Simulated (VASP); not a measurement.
Calculation: PBE GGA, VASP's PBE PAW potentials (set 64) (plane waves; VASP 6.6.1).

VASP ran on this input.

File KPOINTS:
```
Automatic
0
G
13 13 13
```

### POSCAR
```
NbN
1
    0.0000000000     2.2389000000     2.2389000000
    2.2389000000     0.0000000000     2.2389000000
    2.2389000000     2.2389000000     0.0000000000
Nb N
1 1
Direct
  0.0000000000   0.0000000000   0.0000000000
  0.5000000000   0.5000000000   0.5000000000
```

**INCAR**
```
SYSTEM = NbN
PREC = Accurate
ENCUT = 520
EDIFF = 1E-6
NELM = 100
ALGO = Normal
LREAL = .FALSE.
LASPH = .TRUE.
ISMEAR = 1
SIGMA = 0.1
GGA = PE
LMAXMIX = 4
LWAVE = .FALSE.
LCHARG = .FALSE.
ISIF = 2
ISYM = -1
```

POTCAR, in this order: Nb_sv N (PBE.64 set). Program: vasp_std.

The run wrote:

OSZICAR:
```
       N       E                     dE             d eps       ncg     rms          rms(c)
DAV:   1     0.168335273284E+03    0.16834E+03   -0.10420E+04 57218   0.145E+03
DAV:   2    -0.134856291230E+02   -0.18182E+03   -0.17561E+03 66464   0.498E+02
DAV:   3    -0.233637429991E+02   -0.98781E+01   -0.95219E+01 80116   0.986E+01
DAV:   4    -0.239613045967E+02   -0.59756E+00   -0.59356E+00 86632   0.242E+01
DAV:   5    -0.239839282247E+02   -0.22624E-01   -0.22538E-01 84408   0.356E+00    0.122E+01
DAV:   6    -0.207169289496E+02    0.32670E+01   -0.16602E+01 93348   0.380E+01    0.462E+00
DAV:   7    -0.205296769035E+02    0.18725E+00   -0.10208E+00 87289   0.108E+01    0.255E+00
DAV:   8    -0.205128572948E+02    0.16820E-01   -0.19910E-01 80246   0.504E+00    0.804E-01
DAV:   9    -0.205093237066E+02    0.35336E-02   -0.33474E-02 80708   0.209E+00    0.456E-01
DAV:  10    -0.205093423482E+02   -0.18642E-04   -0.20391E-03 85138   0.580E-01    0.139E-01
DAV:  11    -0.205092492871E+02    0.93061E-04   -0.75681E-04 81423   0.281E-01    0.436E-02
DAV:  12    -0.205092475901E+02    0.16970E-05   -0.54372E-05 73057   0.799E-02    0.656E-03
DAV:  13    -0.205092474265E+02    0.16359E-06   -0.34183E-06 69466   0.232E-02
   1 F= -.20509247E+02 E0= -.20509495E+02  d E =0.743857E-03
```

### OUTCAR
```
------------------------ aborting loop because EDIFF is reached ----------------------------------------
  FORCE on cell =-STRESS in cart. coord.  units (eV):
  Direction    XX          YY          ZZ          XY          YZ          ZX
  --------------------------------------------------------------------------------------
  Total       -1.5974917     -1.5974927     -1.5974852     -0.0000004      0.0000015      0.0000035
  in kB     -114.0289478   -114.0290181   -114.0284810     -0.0000301      0.0001102      0.0002490
  external PRESSURE =    -114.0288156 kB  Pullay stress =       0.0000000 kB
  volume of cell :       22.45
      direct lattice vectors                 reciprocal lattice vectors
     0.000000000  2.238900000  2.238900000    -0.223323954  0.223323954  0.223323954
     2.238900000  0.000000000  2.238900000     0.223323954 -0.223323954  0.223323954
     2.238900000  2.238900000  0.000000000     0.223323954  0.223323954 -0.223323954
  FREE ENERGIE OF THE ION-ELECTRON SYSTEM (eV)
  ---------------------------------------------------
  free  energy   TOTEN  =       -20.5092474265 eV

  energy  without entropy=      -20.5099912837  energy(sigma->0) =      -20.50949538
```
(Selected blocks of OUTCAR.)

The compound is NbN in the rock salt structure, the cubic δ form, which competes with hexagonal ones. The cell was not relaxed at this level. The run is one of a series of settings (ISYM = -1 against the base run), some of them coarse on purpose. VASP warned that the highest band is occupied, so more bands are needed.
